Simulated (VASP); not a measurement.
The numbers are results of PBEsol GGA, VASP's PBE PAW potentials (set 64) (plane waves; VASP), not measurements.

VASP ran on this input.

INCAR:
```
# general
SYSTEM   =  HgS(110) slab
PREC     =  Normal
ENCUT    =  400
LREAL    =  .FALSE.
LASPH    =  .TRUE.

# electronic loop
EDIFF    =  1E-6
NELM     =  100
NELMIN   =  4
ALGO     =  Normal
LMAXMIX  =  6

# smearing
ISMEAR   =  0
SIGMA    =  0.05

# functional
GGA      =  PS

# output
LWAVE    =  .FALSE.
LCHARG   =  .FALSE.
LORBIT   =  11
LVHAR    =  .TRUE.

# other
LDIPOL   =  .TRUE.
IDIPOL   =  3
DIPOL    =  0.5 0.5 0.5
```

### KPOINTS
```
Automatic mesh
0
Gamma
4 5 1
0 0 0
```

File POSCAR:
```
HgS(110) slab
1
    5.8887472990     0.0000000000     0.0000000000
    0.0000000000     4.1639734801     0.0000000000
    0.0000000000     0.0000000000    27.5912714823
Hg S
6 6
Direct
  0.9467079948   0.0000000000   0.6684514972
  0.5087037287   0.5000000000   0.6205688845
  0.0093589707   0.0000000000   0.5313774077
  0.5093589707   0.5000000000   0.4686225923
  0.0087037287   0.0000000000   0.3794311155
  0.4467079948   0.5000000000   0.3315485028
  0.2656781390   0.0000000000   0.6091974977
  0.7562347776   0.5000000000   0.6945472135
  0.2633163891   0.0000000000   0.4586780377
  0.7633163891   0.5000000000   0.5413219623
  0.2562347776   0.0000000000   0.3054527865
  0.7656781390   0.5000000000   0.3908025023
```

POTCAR, in this order: Hg S (PBE.64 set). Program: vasp_std. Read from the step before: WAVECAR.

What VASP printed:

**OSZICAR**
```
       N       E                     dE             d eps       ncg     rms          rms(c)
DAV:   1    -0.309315441831E+02   -0.30932E+02   -0.61940E-06  1120   0.136E-02    0.711E-03
DAV:   2    -0.309315439383E+02    0.24481E-06   -0.79431E-07   768   0.756E-03    0.374E-03
DAV:   3    -0.309315438941E+02    0.44229E-07   -0.41989E-07   680   0.309E-03    0.167E-03
DAV:   4    -0.309315438980E+02   -0.38726E-08   -0.13179E-07   664   0.171E-03
   1 F= -.30931544E+02 E0= -.30931544E+02  d E =-.197312E-09
```

**OUTCAR**
```
------------------------ aborting loop because EDIFF is reached ----------------------------------------
  FORCE on cell =-STRESS in cart. coord.  units (eV):
  Direction    XX          YY          ZZ          XY          YZ          ZX
  --------------------------------------------------------------------------------------
  Total       -0.1887506     -1.0058392      0.1073587      0.0000000      0.0000000      0.0000000
  in kB       -0.4469884     -2.3819714      0.2542408      0.0000000      0.0000000      0.0000000
  external PRESSURE =      -0.8582396 kB  Pullay stress =       0.0000000 kB
  volume of cell :      676.55
      direct lattice vectors                 reciprocal lattice vectors
     5.888747299  0.000000000  0.000000000     0.169815404  0.000000000  0.000000000
     0.000000000  4.163973480  0.000000000     0.000000000  0.240155228  0.000000000
     0.000000000  0.000000000 27.591271482     0.000000000  0.000000000  0.036243346
 POSITION                                       TOTAL-FORCE (eV/Angst)
 -----------------------------------------------------------------------------------
      5.57492      0.00000     18.44343         0.016160      0.000000     -0.020405
      2.99563      2.08199     17.12228         0.000949      0.000000      0.025373
      0.05511      0.00000     14.66138        -0.023568      0.000000      0.001583
      2.99949      2.08199     12.92989        -0.023568      0.000000     -0.001583
      0.05125      0.00000     10.46899         0.000949      0.000000     -0.025373
      2.63055      2.08199      9.14784         0.016160      0.000000      0.020405
      1.56451      0.00000     16.80853        -0.002574      0.000000      0.003215
      4.45328      2.08199     19.16344         0.011009      0.000000      0.017355
      1.55060      0.00000     12.65551        -0.001976      0.000000     -0.025340
      4.49498      2.08199     14.93576        -0.001976      0.000000      0.025340
      1.50890      0.00000      8.42783         0.011009      0.000000     -0.017355
      4.50889      2.08199     10.78274        -0.002574      0.000000     -0.003215
 -----------------------------------------------------------------------------------
    total drift:                                0.003817     -0.000000     -0.000004
  FREE ENERGIE OF THE ION-ELECTRON SYSTEM (eV)
  ---------------------------------------------------
  free  energy   TOTEN  =       -30.9315438980 eV

  energy  without entropy=      -30.9315438978  energy(sigma->0) =      -30.93154390

 total charge

# of ion       s       p       d       tot
------------------------------------------
    1        0.741   0.390   9.371  10.502
    2        0.684   0.414   9.389  10.487
    3        0.682   0.413   9.392  10.487
    4        0.682   0.413   9.392  10.487
    5        0.684   0.414   9.389  10.487
    6        0.741   0.390   9.371  10.502
    7        1.337   2.292   0.000   3.629
    8        1.349   2.267   0.000   3.616
    9        1.338   2.288   0.000   3.626
   10        1.338   2.288   0.000   3.626
   11        1.349   2.267   0.000   3.616
   12        1.337   2.292   0.000   3.629
--------------------------------------------------
tot         12.262  16.128  56.304  84.695
```
(Selected blocks of OUTCAR.)

The cell is a thin slab with vacuum, built from HgS (zinc blende, metacinnabar; cinnabar is the stable form): (110) face.
